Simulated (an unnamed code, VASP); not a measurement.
# HfO2: VASP beside the unnamed code, part 2 of 2

Aim: how closely do two programs agree when they are given the same cell, functional and k mesh? Of the first pair: The cell is taken from a series of runs on this material, whose earlier steps may have relaxed, scaled, displaced or heated it; both programs get it as it stands.

VASP 6.6.1 and the unnamed code.

So far. Step 2 (VASP: single point, PBE, pair 1): The run ends at a pressure of -3.60 GPa, with forces up to 2.6 eV/Å.

## Step 7: VASP: single point, PBE, pair 2

Level of this step: PBE; plane waves and PAW (Hf_pv, O) (VASP).

The same cell, functional and mesh now go to VASP, with its own data sets.

INCAR reads:

```
SYSTEM = HfO2
PREC = Accurate
ENCUT = 520
EDIFF = 1E-06
NELM = 120
ISMEAR = 0
SIGMA = 0.01
LREAL = .FALSE.
ALGO = Normal
GGA = PE
NBANDS = 17
LASPH = .TRUE.
LORBIT = 11
LWAVE = .FALSE.
LCHARG = .FALSE.
ISIF = 2
LDIPOL = .TRUE.
IDIPOL = 3
DIPOL = 0.5 0.5 0.353
LVHAR = .TRUE.
GGA_COMPAT = .FALSE.
EFERMI = MIDGAP
NELMDL = -8
KPAR = 2
```

POSCAR reads:

```
HfO2
1.0
    3.1548117801      0.0000000000      0.0000000000
   -1.5774058900      2.7321471457      0.0000000000
    0.0000000000      0.0000000000     28.3080000000
Hf O
1 2
Direct
    0.0000000000      0.0000000000      0.3532570298
    0.3333333333      0.6666666667      0.3891520554
    0.6666666667      0.3333333333      0.3173620042
```

KPOINTS reads:

```
Automatic mesh
0
Gamma
9 9 1
0 0 0
```

Potentials, in the order of the species: Hf_pv and O (PBE family, release 64).

Launch:

```console
$ mpirun -np 2 vasp_std
```

Numbers of over 12 decimals in the logs are rounded to 6 here.

What it wrote:

```text
[... set-up lines as in an earlier step ...]
 entering main loop
       N       E                     dE             d eps       ncg     rms          rms(c)
DAV:   1     0.149171910619E+03    0.14917E+03   -0.10552E+04   504   0.965E+02
DAV:   2    -0.149024965874E+02   -0.16407E+03   -0.15623E+03   562   0.221E+02
DAV:   3    -0.347105857661E+02   -0.19808E+02   -0.19740E+02   486   0.826E+01
DAV:   4    -0.349860253311E+02   -0.27544E+00   -0.27488E+00   607   0.112E+01
[...]
DAV:  24    -0.297510636187E+02   -0.39851E-05   -0.11200E-07   458   0.995E-04    0.610E-04
DAV:  25    -0.297510651679E+02   -0.15492E-05   -0.88656E-09   476   0.438E-04    0.682E-04
DAV:  26    -0.297510657298E+02   -0.56184E-06   -0.30814E-09   346   0.280E-04
   1 F= -.29751066E+02 E0= -.29751066E+02  d E =0.000000E+00
```

From OUTCAR (step 7):

```text
  Total        2.8264226      2.8264226     -0.5119696      0.0000000      0.0000000      0.0000000
  in kB       18.5592727     18.5592727     -3.3617700      0.0000000      0.0000000      0.0000000
  external PRESSURE =      11.2522585 kB  Pullay stress =       0.0000000 kB

 POSITION                                       TOTAL-FORCE (eV/Angst)
 -----------------------------------------------------------------------------------
      0.00000      0.00000     10.00000        -0.000000     -0.000000     -0.000000
     -0.00000      1.82143     11.01612         0.000000      0.000000     -0.228349
      1.57741      0.91072      8.98388         0.000000      0.000000      0.228349
 -----------------------------------------------------------------------------------
    total drift:                                0.000000      0.000000      0.000115

  FREE ENERGIE OF THE ION-ELECTRON SYSTEM (eV)
  ---------------------------------------------------
  free  energy   TOTEN  =       -29.7510657298 eV

  energy  without entropy=      -29.7510657298  energy(sigma->0) =      -29.75106573

[... 3 further parts left out ...]
[key lines of the parts left out:]
E-fermi :  -4.3081
```

The run ends at a pressure of 1.13 GPa, with forces up to 0.23 eV/Å.

## Step 8: Differences

What differs besides the data sets and the points named for the pairs above, as far as they apply: fixed occupations in the unnamed code, narrow Gaussian smearing in VASP; the data sets hold 38 valence electrons in the unnamed code (on its PAW soft_1 files) and 22 in VASP. Total energies have different zeros and are not compared.

The two programs side by side:

```
              quantity  unnamed  VASP  difference
gap on the k mesh (eV)   4.801  4.819      -0.019
```

Forces (eV/Å; atoms numbered as in POSCAR):

```
atom      unnamed x, y, z          VASP x, y, z
 Hf1  0.000, 0.000, 0.000   0.000, 0.000, 0.000
  O2  0.000, 0.000, 0.000  0.000, 0.000, -0.228
  O3  0.000, 0.000, 0.000   0.000, 0.000, 0.228
```

The forces differ by 108 meV/Å r.m.s., where the r.m.s. force is 0.000 eV/Å in the unnamed code and 0.108 eV/Å in VASP: the atoms lie near their places of rest in the unnamed code, so a percentage would say little (all taken over all components). A gap on the mesh is an upper bound, since the band edges may lie between its points; neither run holds spin-orbit coupling, which can move the band edges of a compound of Hf. Where the cell holds vacuum, a pressure given here is an average over it and none of the material.

## Step 9: unnamed code: relaxation, PBE

This run makes the geometry at which the two programs are then compared.

The structure compared here is the end of the unnamed-code relaxation.

input.yaml reads:

```yaml
crystal:
  lattice:
    - [3.1873356129, 0.0, 0.0]
    - [-1.5936678064, 2.7603136111, 0.0]
    - [0.0, 0.0, 28.308]
  atoms:
    - { symbol: Hf, position: [0.0, 0.0, 0.3532570298] }
    - { symbol: O, position: [0.3333333333, 0.6666666667, 0.3880614193] }
    - { symbol: O, position: [0.6666666667, 0.3333333333, 0.3184526403] }
  periodic: [true, true, false]
kpoints:
  mp_grid: { grid: [9, 9, 1] }
hamiltonian:
  xc: pbe
  pseudopotentials: { kind: paw, paw: { folder: soft_1 } }
scf:
  occupations: { method: fixed }
output:
  forces: true
  stress: true
  eigenvalues: true
relax:
  adjacent_minimum: "off"
  f_tol: 0.001
  max_steps: 60
```

Launch:

```console
$ dft run input.yaml --threads 4 --pin off --max-ram 16384MiB --backend cpu --events-out ev --progress --plain --runs-dir out
```

What it wrote:

```text
[...]
Crystal: 3 atoms, lattice volume = 249.055 Å³
Basis set: ecut = 420 eV, 4907 PW (Γ), exchange–correlation on 48×48×384 points (8 copies of the dense FFT grid, shifted against one another)
Bands: 23, of which v1, the nominal top of the filled ones, is band 19 counted from 1 (18 counted from 0)
Symmetry: 12 space group operations
[...]
--- Relaxed structure (4 steps of the walk, 4 accepted, 0 SCFs on fresh bases) ---
  F+E_penalty+E_count = -16861.79507346 eV   max|allowed force component| = 4.242e-4 eV/Å
  cell:  # Å, volume = 249.0551 Å³
    - [3.187336, -2.8867506463937974e-11, 0.0]
    - [-1.593668, 2.760314, 0.0]
    - [0.0, 0.0, 28.308]
  atoms:
    - { symbol: Hf, position: [0, 0, 0.353257] }
    - { symbol: O, position: [0.333333, 0.666667, 0.388604] }
    - { symbol: O, position: [0.666667, 0.333333, 0.317910] }
[key lines of the parts left out:]
SCF converged after 5 iterations
Free energy (F): -16861.795073 eV
Fermi energy:    -8.059855 eV
P = ½ c Tr σ = 4.2774 N/m
```

Elapsed: 6.1 s, on 4 threads of Arm Neoverse V1, shared host; peak memory 0.54 GiB.

## Step 10: VASP: single point, PBE, pair 3

The same cell, functional and mesh now go to VASP, with its own data sets.

INCAR is that of step 7.

POSCAR reads:

```
HfO2
1.0
    3.1873356129      0.0000000000      0.0000000000
   -1.5936678064      2.7603136111      0.0000000000
    0.0000000000      0.0000000000     28.3080000000
Hf O
1 2
Direct
    0.0000000000      0.0000000000      0.3532570298
    0.3333333333      0.6666666667      0.3886040818
    0.6666666667      0.3333333333      0.3179099778
```

KPOINTS is that of step 7.

Launch:

```console
$ mpirun -np 2 vasp_std
```

What it wrote:

```text
[... set-up lines as in an earlier step ...]
 entering main loop
       N       E                     dE             d eps       ncg     rms          rms(c)
DAV:   1     0.152414716157E+03    0.15241E+03   -0.10399E+04   504   0.967E+02
DAV:   2    -0.140129555440E+02   -0.16643E+03   -0.16065E+03   540   0.220E+02
DAV:   3    -0.348599784148E+02   -0.20847E+02   -0.20790E+02   522   0.841E+01
DAV:   4    -0.351527080088E+02   -0.29273E+00   -0.29210E+00   603   0.115E+01
[...]
DAV:  24    -0.298041190380E+02   -0.35478E-05   -0.12802E-07   450   0.114E-03    0.641E-04
DAV:  25    -0.298041203064E+02   -0.12684E-05   -0.78497E-09   466   0.418E-04    0.259E-04
DAV:  26    -0.298041208072E+02   -0.50083E-06   -0.24083E-09   362   0.232E-04
   1 F= -.29804121E+02 E0= -.29804121E+02  d E =0.000000E+00
```

From OUTCAR (step 10):

```text
  Total        1.5810536      1.5810536     -0.4887629      0.0000000      0.0000000      0.0000000
  in kB       10.1709560     10.1709560     -3.1442237      0.0000000      0.0000000      0.0000000
  external PRESSURE =       5.7325627 kB  Pullay stress =       0.0000000 kB

 POSITION                                       TOTAL-FORCE (eV/Angst)
 -----------------------------------------------------------------------------------
      0.00000      0.00000     10.00000        -0.000000      0.000000      0.000000
     -0.00000      1.84021     11.00060        -0.000000      0.000000     -0.220909
      1.59367      0.92010      8.99940         0.000000     -0.000000      0.220909
 -----------------------------------------------------------------------------------
    total drift:                                0.000000      0.000000     -0.000003

  FREE ENERGIE OF THE ION-ELECTRON SYSTEM (eV)
  ---------------------------------------------------
  free  energy   TOTEN  =       -29.8041208072 eV

  energy  without entropy=      -29.8041208072  energy(sigma->0) =      -29.80412081

[... 1 part as in an earlier step ...]

[... 2 further parts left out ...]
[key lines of the parts left out:]
E-fermi :  -4.2171
```

The run ends at a pressure of 0.57 GPa, with forces up to 0.22 eV/Å.

## Step 11: Comparison

What differs besides the data sets and the points named for the pairs above, as far as they apply: the data sets hold 38 valence electrons in the unnamed code (on its PAW soft_1 files) and 22 in VASP. Total energies have different zeros and are not compared.

The two programs side by side:

```
              quantity  unnamed  VASP  difference
gap on the k mesh (eV)   4.839  4.853      -0.014
```

Forces (eV/Å; atoms numbered as in POSCAR):

```
atom      unnamed x, y, z          VASP x, y, z
 Hf1  0.000, 0.000, 0.000   0.000, 0.000, 0.000
  O2  0.000, 0.000, 0.000  0.000, 0.000, -0.221
  O3  0.000, 0.000, 0.000   0.000, 0.000, 0.221
```

The forces differ by 104 meV/Å r.m.s., where the r.m.s. force is 0.000 eV/Å in the unnamed code and 0.104 eV/Å in VASP: the atoms lie near their places of rest in the unnamed code, so a percentage would say little (all taken over all components). A gap on the mesh is an upper bound, since the band edges may lie between its points; neither run holds spin-orbit coupling, which can move the band edges of a compound of Hf. Where the cell holds vacuum, a pressure given here is an average over it and none of the material.

## Step 12: Outcome

```
r.m.s. force difference (single point, PBE, pair 1) : 7.2 % of the r.m.s. force
r.m.s. force difference (single point, PBE, pair 2) : 108 meV/Å
r.m.s. force difference (single point, PBE, pair 3) : 104 meV/Å
```

What this shows: The r.m.s. force difference is 108 meV/Å (single point, PBE, pair 2), beyond the 12 meV/Å picked in this series as the mark of a large difference. The data sets hold unlike numbers of valence electrons (38 in the unnamed code and 22 in VASP), so part of the differences may come from the potentials. Single point, PBE, pair 1, VASP with the data sets Hf_sv and O: r.m.s. force difference goes from 86 to 60 meV/Å; the difference in gap on the k mesh goes from 0.0064 to 0.0042 eV. What causes the difference of the single point, PBE, pair 2 pair stays open here. What causes the difference of the single point, PBE, pair 3 pair stays open here. 12 further pairs of this series are not shown here. How closely two codes agree says nothing of how well the functional describes the real material.

[Lines on the potential files, build, host, timing and source positions are cut from VASP's logs without a mark.]

[Logs are printed without paths, hosts, clocks, repeated set-up lines and the standing remarks that a program may print on its own settings, such as how far it seeks lower states.]

[Hosts, paths, dates, database ids (printed as entryN), source tags and the programs' standing remarks are cut or masked in the printed files.]

[VASP runs that did not converge can be left out without a line of their own.]
